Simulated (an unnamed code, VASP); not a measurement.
## HfIn4SiO6, level by level in two programs

```
Hf In Si O
1.0
     2.71585   -4.70357    0.00833
     2.71585    4.70357    0.00833
    -1.87915    0.00000    7.40127
Hf In Si O
1 4 1 6
Direct
  0.78835 0.21165 0.00000
  0.62175 0.37825 0.50000
  0.45502 0.54498 0.00000
  0.28407 0.71593 0.50000
  0.95814 0.04186 0.50000
  0.12168 0.87832 0.00000
  0.06219 0.11415 0.86666
  0.88585 0.93781 0.13334
  0.79490 0.53784 0.86663
  0.46216 0.20510 0.13337
  0.15352 0.62879 0.13333
  0.37121 0.84648 0.86667
```

The cell was built by a generator and needn't be a form met in nature.

Single points on this cell with VASP 6.6.1 and the unnamed code. Each row is one pair of runs. Alike in all rows: spin: off; k mesh: 6 × 6 × 4; smearing: fermi-dirac, width 0.05 eV; VASP's potentials, cutoff: VASP PAW PBE potentials, release 64 (Hf_pv, In_d, Si, O), 520 eV.

```tsv
level	unnamed code's potentials, cutoff	gap on the k mesh at the Fermi level (eV), VASP	gap on the k mesh at the Fermi level (eV), the unnamed code	pressure (GPa), VASP	pressure (GPa), the unnamed code	largest component of the traceless stress (GPa), VASP	largest component of the traceless stress (GPa), the unnamed code
PBE	unnamed-code NC, 1240 eV	none	none	-0.4	0.1	0.07	0.24
PBE	unnamed-code PAW, 420 eV	none	none	-0.4	0.0	0.07	0.15
PBE	unnamed-code PAW earlier set, 900 eV	none	none	-0.4	0.1	0.07	0.16
PBE	PseudoDojo standard (PBE files), 1143 eV	none	none	-0.4	-0.4	0.07	0.07
PBE	SPMS NC, 1034 eV	none	none	-0.4	-0.3	0.07	0.11
```

Pressure (GPa): the two programs differ by at most 0.47; largest component of the traceless stress (GPa): the two programs differ by at most 0.169.

A gap of «none» marks a metal or a gap that the smearing closes.

Caveats: the pressure holds a Pulay correction of +0.4 GPa for the finite cutoff (unnamed code).

Wall times: PBE single point in the unnamed code (5 runs), 8.9 to 53 s each on 8 threads. They ran on various Arm Neoverse and Intel Xeon processors. The times give a sense of scale, and aren't a controlled comparison. The hosts were shared with other jobs. The unnamed code was a development build.
